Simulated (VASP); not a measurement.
Level of theory: PBE GGA, VASP's PBE PAW potentials (set 64) (plane waves; VASP).

A VASP calculation is set up with these files.

### KPOINTS
```
Regular mesh
0
Gamma
3 3 4
```

POSCAR:
```
ZnSnP2
1
   -2.8237500000     2.8237500000     5.6621700000
    2.8237500000    -2.8237500000     5.6621700000
    2.8237500000     2.8237500000    -5.6621700000
Zn Sn P
2 2 4
Direct
  0.7551200000   0.2523390000   0.5054560000
  0.0003670000  -0.0004880000   0.0019380000
  0.2527510000   0.7524950000   0.5035600000
  0.4997810000   0.4979680000  -0.0035440000
  0.3763030000   0.3514370000   0.4792820000
  0.6399690000   0.1253800000   0.0117110000
  0.8777960000   0.8960840000   0.5236440000
  0.0979130000   0.6247850000   0.9779540000
```

**INCAR**
```
ALGO  =  Normal
EDIFF  =  1E-6
ENCUT  =  300
GGA  =  PE
ISIF  =  2
ISMEAR  =  0
LASPH  =  T
LCHARG  =  F
LMAXMIX  =  4
LREAL  =  F
LWAVE  =  F
NELM  =  100
PREC  =  Accurate
SIGMA  =  0.01
SYSTEM  =  ZnSnP2
```

POTCAR, in this order: Zn Sn_d P (PBE.64 set). Program: vasp_std.

Output of the run:

### OUTCAR
```
 ion  position               nearest neighbor table
   1  0.755  0.252  0.505-   8 2.34   7 2.39   5 2.39   6 2.43
   2  0.000  1.000  0.002-   8 2.37   5 2.38   6 2.38   7 2.39
   3  0.253  0.752  0.504-   6 2.48   8 2.51   7 2.51   5 2.54
   4  0.500  0.498  0.996-   6 2.48   5 2.50   7 2.53   8 2.56
   5  0.376  0.351  0.479-   2 2.38   1 2.39   4 2.50   3 2.54
   6  0.640  0.125  0.012-   2 2.38   1 2.43   3 2.48   4 2.48
   7  0.878  0.896  0.524-   2 2.39   1 2.39   3 2.51   4 2.53
   8  0.098  0.625  0.978-   1 2.34   2 2.37   3 2.51   4 2.56
  LATTYP: Found a body centered tetragonal cell.
 ALAT       =     5.6475000000
 C/A-ratio  =     2.0051952191
 Subroutine PRICEL returns:
 Original cell was already a primitive cell.
 Subroutine GETGRP returns: Found  1 space group operations
The static configuration has the point symmetry C_1 .
The dynamic configuration has the point symmetry C_1 .
 Subroutine INISYM returns: Found  1 space group operations
 Subroutine IBZKPT returns following result:
 Found     19 irreducible k-points:

 Following reciprocal coordinates:
            Coordinates               Weight
  0.000000  0.000000  0.000000      1.000000
  0.333333  0.000000 -0.000000      2.000000
  0.000000  0.333333 -0.000000      2.000000
  0.333333  0.333333 -0.000000      2.000000
 -0.333333  0.333333  0.000000      2.000000
  0.000000  0.000000  0.250000      2.000000
  0.333333  0.000000  0.250000      2.000000
 -0.333333 -0.000000  0.250000      2.000000
  0.000000  0.333333  0.250000      2.000000
  0.333333  0.333333  0.250000      2.000000
 -0.333333  0.333333  0.250000      2.000000
 -0.000000 -0.333333  0.250000      2.000000
  0.333333 -0.333333  0.250000      2.000000
 -0.333333 -0.333333  0.250000      2.000000
  0.000000  0.000000  0.500000      1.000000
  0.333333  0.000000  0.500000      2.000000
  0.000000  0.333333  0.500000      2.000000
...
```

**OSZICAR**
```
       N       E                     dE             d eps       ncg     rms          rms(c)
DAV:   1     0.531314931657E+03    0.53131E+03   -0.24738E+04  1634   0.148E+03
DAV:   2     0.398048386620E+02   -0.49151E+03   -0.48125E+03  1650   0.407E+02
DAV:   3    -0.310894496138E+02   -0.70894E+02   -0.69563E+02  1838   0.152E+02
DAV:   4    -0.343338721373E+02   -0.32444E+01   -0.32276E+01  1980   0.347E+01
DAV:   5    -0.344107566073E+02   -0.76884E-01   -0.76777E-01  2044   0.543E+00    0.106E+01
DAV:   6    -0.329735282621E+02    0.14372E+01   -0.36589E+00  2342   0.315E+01    0.719E+00
DAV:   7    -0.329619365039E+02    0.11592E-01   -0.27183E+00  1972   0.746E+00    0.312E+00
DAV:   8    -0.329482034415E+02    0.13733E-01   -0.10475E-01  1915   0.200E+00    0.149E+00
DAV:   9    -0.329492295252E+02   -0.10261E-02   -0.31665E-02  2084   0.921E-01    0.240E-01
DAV:  10    -0.329491698307E+02    0.59695E-04   -0.23132E-03  2001   0.436E-01    0.125E-01
DAV:  11    -0.329495299436E+02   -0.36011E-03   -0.67703E-04  1884   0.255E-01    0.516E-02
DAV:  12    -0.329496111074E+02   -0.81164E-04   -0.19155E-04  1833   0.229E-01    0.173E-02
DAV:  13    -0.329496217313E+02   -0.10624E-04   -0.38499E-05  1868   0.922E-02    0.105E-02
DAV:  14    -0.329496252429E+02   -0.35116E-05   -0.15696E-05  1657   0.233E-02    0.467E-03
DAV:  15    -0.329496255846E+02   -0.34172E-06   -0.12958E-06  1196   0.114E-02
   1 F= -.32949626E+02 E0= -.32949626E+02  d E =-.947487E-56
```

**OUTCAR**
```
------------------------ aborting loop because EDIFF is reached ----------------------------------------
  FORCE on cell =-STRESS in cart. coord.  units (eV):
  Direction    XX          YY          ZZ          XY          YZ          ZX
  --------------------------------------------------------------------------------------
  Total        2.2012800      2.3087107      2.1269626      0.2775227     -0.0962604      0.4622840
  in kB       19.5294715     20.4825828     18.8701370      2.4621458     -0.8540098      4.1013235
  external PRESSURE =      19.6273971 kB  Pullay stress =       0.0000000 kB
  volume of cell :      180.59
      direct lattice vectors                 reciprocal lattice vectors
    -2.823750000  2.823750000  5.662170000     0.000000000  0.177069500  0.088305367
     2.823750000 -2.823750000  5.662170000     0.177069500  0.000000000  0.088305367
     2.823750000  2.823750000 -5.662170000     0.177069500  0.177069500  0.000000000
 POSITION                                       TOTAL-FORCE (eV/Angst)
 -----------------------------------------------------------------------------------
      0.00755      2.84701      2.84243        -0.223212     -0.218017     -0.081571
      2.82681     -2.81586      5.65051         0.001804     -0.063261      0.033780
      2.83308      0.01078      2.84063        -0.251039     -0.102058     -0.288370
      2.80862      2.81886      0.00732         0.466578     -0.188867     -0.026227
      1.28316      1.42359      1.40681        -0.083365     -0.176354      0.221464
     -1.42000      1.48614      4.26723         0.153772      0.657287     -0.160304
      1.53028      1.42700      7.07905         0.054578     -0.105752     -0.065803
      4.24925      1.27374     -1.44530        -0.119117      0.197022      0.367031
 -----------------------------------------------------------------------------------
    total drift:                               -0.000407     -0.001480      0.000293
  FREE ENERGIE OF THE ION-ELECTRON SYSTEM (eV)
  ---------------------------------------------------
  free  energy   TOTEN  =       -32.9496255846 eV

  energy  without entropy=      -32.9496255846  energy(sigma->0) =      -32.94962558
```
(Selected blocks of OUTCAR.)

At this cut-off the stress carries a Pulay error, which pulls relaxed volumes low.

The structure comes from a computed database's ZnSnP2 entry; how it stands against other phases isn't given here. The cell was not relaxed at this level, atoms are displaced from their ideal sites.
